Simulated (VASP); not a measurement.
A 63-atom supercell of SiC (zinc blende) holds N on the C site with a neighbouring Si vacancy in charge state +0. It is relaxed twice, with the total moment held at 1 and at 3 μB. Calculation: PBE GGA, VASP's PBE PAW potentials (set 64) (plane waves; VASP). Run with PREC = Normal, LREAL = Auto, ISYM = 0, EDIFF = 1E-5, 400 eV cut-off, 1×1×1 Γ-centred mesh, Gaussian smearing of 0.050 eV, potentials Si C N.

The supercell is sampled at Γ alone, which is coarse: total energies, pressure and levels can be off, energies of defects by several tenths of an eV.

Problem. Which spin state lies lower, and by how much?

Solution. The state with 1 μB lies lower, by 0.28 eV.

The cell is a supercell with a defect, built from SiC (zinc blende).
